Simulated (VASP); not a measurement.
These are PBE GGA, VASP's PBE PAW potentials (set 64) (plane waves; VASP 6.6.1) values and carry that method's errors.

Input for VASP

**INCAR**
```
# general
SYSTEM  = Pd16
PREC    = Normal
ENCUT   = 400   # plane-wave cut-off (eV)
LREAL   = F
LASPH   = T

# electronic loop
EDIFF   = 1E-6   # SCF stop (eV)
NELM    = 100
NELMIN  = 4
ALGO    = Normal   # blocked Davidson
LMAXMIX = 4

# smearing
ISMEAR  = 1   # Methfessel-Paxton
SIGMA   = 0.1   # width (eV)

# functional
GGA     = PE   # PBE

# output
LWAVE   = F
LCHARG  = F
LORBIT  = 11
LVHAR   = T

# other
LDIPOL  = T
IDIPOL  = 3
DIPOL   = 0.5 0.5 0.5
```

### POSCAR
```
Pd16
1
    5.5764177466     0.0000000000     0.0000000000
    2.7882083665     4.8293196743     0.0000000000
    0.0000000000     0.0000000000    21.0208759401
Pd
16
Direct
  0.0000000000   0.0000000000   0.3379699317
  0.5000000000   0.0000000000   0.3379699317
  0.0000000000   0.5000000000   0.3379699317
  0.5000000000   0.5000000000   0.3379699317
  0.1666670000   0.1666670000   0.4462896333
  0.6666670000   0.1666670000   0.4462896333
  0.1666670000   0.6666670000   0.4462896333
  0.6666670000   0.6666670000   0.4462896333
  0.8333330000   0.3333330000   0.5537103667
  0.3333330000   0.3333330000   0.5537103667
  0.8333330000   0.8333330000   0.5537103667
  0.3333330000   0.8333330000   0.5537103667
  0.0000000000   0.0000000000   0.6620300683
  0.5000000000   0.0000000000   0.6620300683
  0.0000000000   0.5000000000   0.6620300683
  0.5000000000   0.5000000000   0.6620300683
```

### KPOINTS
```
K-points
0
gamma
  6 6 1
0 0 0
```

POTCAR, in this order: Pd (PBE.64 set). Program: vasp_std. Read from the step before: WAVECAR.

Output of the run:

**OSZICAR**
```
       N       E                     dE             d eps       ncg     rms          rms(c)
DAV:   1    -0.789245892840E+02   -0.78925E+02   -0.18164E-04  1512   0.945E-02    0.106E-01
DAV:   2    -0.789275856101E+02   -0.29963E-02   -0.50827E-03  1544   0.585E-01    0.582E-01
DAV:   3    -0.789243489566E+02    0.32367E-02   -0.33124E-03  1584   0.486E-01    0.232E-02
DAV:   4    -0.789244471173E+02   -0.98161E-04   -0.15657E-04  1400   0.435E-02    0.864E-03
DAV:   5    -0.789244564647E+02   -0.93474E-05   -0.27628E-06  1120   0.724E-03    0.410E-03
DAV:   6    -0.789244570950E+02   -0.63035E-06   -0.23095E-07   792   0.240E-03
   1 F= -.78924457E+02 E0= -.78923548E+02  d E =-.272812E-02
```

**OUTCAR**
```
------------------------ aborting loop because EDIFF is reached ----------------------------------------
  FORCE on cell =-STRESS in cart. coord.  units (eV):
  Direction    XX          YY          ZZ          XY          YZ          ZX
  --------------------------------------------------------------------------------------
  Total       -9.5955609     -9.5955619     -1.0402615      0.0000010      0.0000000      0.0000000
  in kB      -27.1574435    -27.1574463     -2.9441574      0.0000028      0.0000000      0.0000000
  external PRESSURE =     -19.0863491 kB  Pullay stress =       0.0000000 kB
  volume of cell :      566.10
      direct lattice vectors                 reciprocal lattice vectors
     5.576417747  0.000000000  0.000000000     0.179326594 -0.103534233  0.000000000
     2.788208367  4.829319674  0.000000000     0.000000000  0.207068504  0.000000000
     0.000000000  0.000000000 21.020875940     0.000000000  0.000000000  0.047571757
 POSITION                                       TOTAL-FORCE (eV/Angst)
 -----------------------------------------------------------------------------------
      0.00000      0.00000      7.10442         0.000000      0.000000      0.010403
      2.78821      0.00000      7.10442         0.000000      0.000000      0.010403
      1.39410      2.41466      7.10442         0.000000      0.000000      0.010403
      4.18231      2.41466      7.10442         0.000000      0.000000      0.010403
      1.39411      0.80489      9.38140        -0.000000     -0.000000     -0.006040
      4.18232      0.80489      9.38140        -0.000000     -0.000000     -0.006040
      2.78821      3.21955      9.38140        -0.000000     -0.000000     -0.006040
      5.57642      3.21955      9.38140         0.000000      0.000000     -0.006040
      5.57641      1.60977     11.63948        -0.000000      0.000000      0.006040
      2.78821      1.60977     11.63948         0.000000      0.000000      0.006040
      6.97052      4.02443     11.63948        -0.000000      0.000000      0.006040
      4.18231      4.02443     11.63948         0.000000      0.000000      0.006040
      0.00000      0.00000     13.91645         0.000000      0.000000     -0.010403
      2.78821      0.00000     13.91645         0.000000      0.000000     -0.010403
      1.39410      2.41466     13.91645         0.000000      0.000000     -0.010403
      4.18231      2.41466     13.91645         0.000000      0.000000     -0.010403
 -----------------------------------------------------------------------------------
    total drift:                                0.000000      0.000000      0.000000
  FREE ENERGIE OF THE ION-ELECTRON SYSTEM (eV)
  ---------------------------------------------------
  free  energy   TOTEN  =       -78.9244570950 eV

  energy  without entropy=      -78.9217289719  energy(sigma->0) =      -78.92354772

 total charge

# of ion       s       p       d       tot
------------------------------------------
    1        0.456   0.326   8.473   9.255
    2        0.456   0.326   8.473   9.255
    3        0.456   0.326   8.473   9.255
    4        0.456   0.326   8.473   9.255
    5        0.468   0.443   8.441   9.352
    6        0.468   0.443   8.441   9.352
    7        0.468   0.443   8.441   9.352
    8        0.468   0.443   8.441   9.352
    9        0.468   0.443   8.441   9.352
   10        0.468   0.443   8.441   9.352
   11        0.468   0.443   8.441   9.352
   12        0.468   0.443   8.441   9.352
   13        0.456   0.326   8.473   9.255
   14        0.456   0.326   8.473   9.255
   15        0.456   0.326   8.473   9.255
   16        0.456   0.326   8.473   9.255
--------------------------------------------------
tot          7.388   6.149 135.318 148.855
```
(Selected blocks of OUTCAR.)

The cell is a thin slab with vacuum, built from Pd (fcc): (111) face.
